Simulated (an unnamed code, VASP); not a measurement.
# Cross-check of HC60N3 between VASP and the unnamed code, part 2 of 2

One calculation is typed for both programs; each brings its own data sets. How far apart do they land? The cell is taken from a series of runs on this material, whose earlier steps may have relaxed, scaled, displaced or heated it; both programs get it as it stands.

VASP 6.6.1 and the unnamed code.

So far: Starting point; the unnamed code: single point, PBEsol.

## Step 3: VASP: single point, PBEsol

Level of this step: PBEsol; plane waves and PAW (C, N, H) (VASP).

The same cell, functional, mesh and smearing now go to VASP, with its own data sets.

Lines of VASP's logs that name or quote its potential files are left out.

Input file INCAR:

```
SYSTEM = HC60N3
PREC = Accurate
ENCUT = 520
EDIFF = 1E-06
NELM = 120
ISMEAR = -1
SIGMA = 0.01
LREAL = Auto
ALGO = Normal
GGA = PS
NBANDS = 172
LORBIT = 11
LWAVE = .FALSE.
LCHARG = .FALSE.
ISIF = 2
LASPH = .TRUE.
GGA_COMPAT = .FALSE.
EFERMI = MIDGAP
```

Input file POSCAR:

```
HC60N3
1.0
    7.1076060000      0.0000000000      0.0000000000
    0.0000000000      7.1076060000      0.0000000000
    0.0000000000      0.0000000000      7.1076060000
C N H
60 3 1
Direct
    0.9989937534      0.9996991509      0.9998741534
    0.0012072228      0.2503411779      0.2505045338
    0.2496123524      0.0018975660      0.2505107486
    0.2496059691      0.2503298284      0.0020828239
    0.1246877671      0.1253982194      0.1255816631
    0.1272778440      0.3774842415      0.3776571217
    0.3767674491      0.1279619357      0.3776490209
    0.3767644817      0.3774738199      0.1281391202
    0.9991226133      0.9998493529      0.4999591964
    0.9978394897      0.2493774279      0.7493901044
    0.2486859966      0.9985582125      0.7493907330
    0.2503382700      0.2510322341      0.5056878853
    0.1227941787      0.1235003717      0.6247356711
    0.1227773826      0.3748692403      0.8764316489
    0.3741604447      0.1235199347      0.8764228869
    0.9991246126      0.4998026305      0.0000113661
    0.9978449415      0.7492110925      0.2495539357
    0.2503461365      0.5055229994      0.2512148217
    0.2486900719      0.7492259936      0.9987343146
    0.1227993612      0.6245662090      0.1236676904
    0.1227811590      0.8762493309      0.3750481461
    0.3741650182      0.8762585508      0.1236861931
    0.9991827579      0.4998708220      0.5000470027
    0.0004325540      0.7492187653      0.7493859959
    0.2497990684      0.4944974374      0.7495020040
    0.2497979986      0.7493129336      0.4946741178
    0.1267340434      0.6223870006      0.6225741979
    0.1241726731      0.8742370298      0.8744071038
    0.3753092119      0.6233259235      0.8734503687
    0.3753052271      0.8732702573      0.6234980079
    0.4990686505      0.9998517036      0.0000102902
    0.5047973551      0.2510169621      0.2511931175
    0.7485221955      0.9985583265      0.2495551395
    0.7485240847      0.2493951267      0.9987238145
    0.6238692272      0.1234936945      0.1236581371
    0.8755441523      0.1235236944      0.3750430626
    0.8755496513      0.3748807807      0.1236836713
    0.4991609645      0.9998910053      0.5000468570
    0.4937820067      0.2505277893      0.7494845592
    0.7484905622      0.0011368516      0.7493871859
    0.7485898151      0.2505205422      0.4946649018
    0.6216721909      0.1274495935      0.6225668089
    0.6226269066      0.3760279120      0.8734469441
    0.8735198565      0.1248652743      0.8744040918
    0.8725668794      0.3760143703      0.6234985411
    0.4991613960      0.4998694677      0.0000654837
    0.4937869960      0.7493186273      0.2506952634
    0.7486000904      0.4944892802      0.2506995270
    0.7484868915      0.7492109203      0.0013125271
    0.6216762531      0.6223862641      0.1276320295
    0.6226298980      0.8732793911      0.3761951814
    0.8725722149      0.6233276098      0.3761923941
    0.8735211054      0.8742265063      0.1250373937
    0.5006277183      0.7506395813      0.7508128565
    0.7499422775      0.5013529965      0.7508122021
    0.7499495853      0.7506563846      0.5015212167
    0.6315631314      0.6322816515      0.6324317698
    0.6230388551      0.8758207125      0.8759961923
    0.8751063831      0.6237836337      0.8759893451
    0.8751134313      0.8758305173      0.6239500005
    0.3624930483      0.3632277493      0.6369750199
    0.3624991195      0.6368135720      0.3633897242
    0.6360576897      0.3632071846      0.3633787519
    0.5438768098      0.5446407626      0.5447707129
```

Input file KPOINTS:

```
Automatic mesh
0
Gamma
1 1 1
0 0 0
```

PAW data sets: C, N and H (PBE family, release 64).

The run is started by

```console
$ export OMP_NUM_THREADS=3
$ mpirun -np 1 vasp_gam
```

Numbers of over 12 decimals in the logs are rounded to 6 here.

Log:

```text
[banner, memory and clock lines left out]
running    1 mpi-ranks, on    1 nodes
[...]
Offloading initialized ...    1 GPUs detected
[...]
|                                                                             |
|               ----> ADVICE to this user running VASP <----                  |
|                                                                             |
|     You enforced a specific xc type in the INCAR file but a different       |
|     [... a line on the potential file left out ...]
|     I HOPE YOU KNOW WHAT YOU ARE DOING!                                     |
|                                                                             |

 LDA part: xc-table for (Slater+PW92), standard interpolation
 POSCAR, INCAR and KPOINTS ok, starting setup
[...]
entering main loop
       N       E                     dE             d eps       ncg     rms          rms(c)
DAV:   1     0.191584374253E+04    0.19158E+04   -0.15877E+05   344   0.157E+03
DAV:   2    -0.431075581969E+03   -0.23469E+04   -0.21672E+04   452   0.358E+02
DAV:   3    -0.616889371967E+03   -0.18581E+03   -0.18276E+03   424   0.967E+01
DAV:   4    -0.621427717654E+03   -0.45383E+01   -0.45124E+01   416   0.163E+01
[...]
DAV:  12    -0.598539515837E+03   -0.26882E-04   -0.20922E-04   424   0.391E-02    0.318E-02
DAV:  13    -0.598539527968E+03   -0.12131E-04   -0.18402E-05   400   0.117E-02    0.101E-02
DAV:  14    -0.598539528694E+03   -0.72576E-06   -0.53490E-06   416   0.723E-03
   1 F= -.59853953E+03 E0= -.59853953E+03  d E =0.000000E+00
```

From OUTCAR (step 3):

```text
  Total        7.2428571      7.1764310      7.1697277     -1.7081942     -1.6764406     -1.7132451
  in kB       32.3184456     32.0220448     31.9921337     -7.6221554     -7.4804672     -7.6446929
  external PRESSURE =      32.1108747 kB  Pullay stress =       0.0000000 kB

 POSITION                                       TOTAL-FORCE (eV/Angst)
 -----------------------------------------------------------------------------------
      7.10045      7.10547      7.10671         0.011300      0.004867      0.003601
      0.00858      1.77933      1.78049        -0.005303      0.007036      0.008977
      1.77415      0.01349      1.78053        -0.000460      0.002404      0.006937
      1.77410      1.77925      0.01480         0.002461      0.008268      0.003230
      0.88623      0.89128      0.89258         0.000026     -0.003037     -0.004119
      0.90464      2.68301      2.68424        -0.001814     -0.007671     -0.008279
      2.67791      0.90950      2.68418        -0.007790      0.003764     -0.008800
      2.67789      2.68294      0.91076        -0.005195     -0.005159      0.000326
      7.10137      7.10654      3.55351         0.007341      0.001013     -0.001045
      7.09225      1.77248      5.32637        -0.000915      0.003198     -0.004413
      1.76756      7.09736      5.32637        -0.000790      0.001895     -0.003668
      1.77931      1.78424      3.59423        -0.008654     -0.002266     -0.017624
      0.87277      0.87779      4.44038        -0.000721     -0.002779     -0.003953
      0.87265      2.66442      6.22933         0.000732      0.005547      0.003560
[...]
-----------------------------------------------------------------------------------
    total drift:                                0.118610      0.005833     -0.011705

  FREE ENERGIE OF THE ION-ELECTRON SYSTEM (eV)
  ---------------------------------------------------
  free  energy   TOTEN  =      -598.5395286937 eV

  energy  without entropy=     -598.5395286937  energy(sigma->0) =     -598.53952869

[... 2 further parts left out ...]
```

The run ends at a pressure of 3.21 GPa, with forces up to 0.039 eV/Å.

## Step 4: Differences

Known differences besides the potentials themselves: the cutoff is 420 eV in the unnamed code and 520 eV in VASP (PREC = Accurate, projectors in real space); the unnamed code makes its cores anew for this functional, VASP keeps those of its PBE data sets. Total energies have different zeros and are not compared.

Compared:

```csv
quantity,unnamed code,VASP,difference
gap on the k mesh (eV),3.689,3.682,+0.007
```

The largest component of a force difference here is 22 meV/Å. A gap on the mesh is an upper bound, since the band edges may lie between its points.

## Step 5: Summary of results

```
difference in gap on the k mesh (single point, PBEsol) : 0.0066 eV
```

What this shows: The difference in gap on the k mesh is 0.0066 eV (single point, PBEsol), within the 0.08 eV picked in this series as the mark of a large difference. Such differences can come from data sets, numerical settings and the points named under the comparisons, not from the functional's error against experiment.

[Lines on the potential files, build, host, timing and source positions are cut from VASP's logs without a mark.]

[Logs are printed without paths, hosts, clocks, repeated set-up lines and the standing remarks that a program may print on its own settings, such as how far it seeks lower states.]

[Hosts, paths, dates, database ids (printed as entryN), source tags and the programs' standing remarks are cut or masked in the printed files.]

[VASP runs that did not converge can be left out without a line of their own.]
